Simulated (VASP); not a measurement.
Consider the following.

```xyz
4
Lattice="2.0605 -3.6100 0.0000 2.0605 3.6100 0.0000 0.0000 0.0000 5.9005" Properties=species:S:1:pos:R:3 pbc="T T T"
Mn     0.0000     0.0000     2.9502
Mn     0.0000     0.0000     0.0000
Sb     2.0605     1.2033     1.4751
Sb     2.1029    -1.2033     4.4253
```
Starting moments (μB, in the order of the record's atoms Mn Mn Sb Sb): 3.6 3.6 0.0 0.0.

All values below come from PBE GGA, VASP's PBE PAW potentials (set 64) (plane waves; VASP 6.6.1). Run with 400 eV cut-off, 1×1×1 Γ-centred mesh, first-order Methfessel-Paxton smearing of 0.10 eV, potentials Mn_pv Sb.

The moments were started parallel, and other spin orders were not tried in this run.

### Question
Predict the cell moment, energy per atom (σ→0), pressure, largest force.

### Answer

The cell moment is 4.00 μB and the energy per atom (σ→0) is -4.248 eV/atom. The pressure comes out as -10.14 GPa and the largest force comes out as 0.03455 Ry/bohr.

### Question
Give the moment on each site (PAW-sphere projection).

### Answer

```tsv
site	moment (μB)
Mn1	1.11
Mn2	1.11
Sb3	0.42
Sb4	0.42
```

The compound is MnSb in the NiAs type structure. The cell was not relaxed at this level, atoms are displaced from their ideal sites. The k-mesh is coarse (spacing up to 1.76 per Å, 2π included), so the numbers may not be converged in it. The run is one of a series of settings (KPOINTS 1×1×1 Γ-centred mesh against the base run), some of them coarse on purpose.
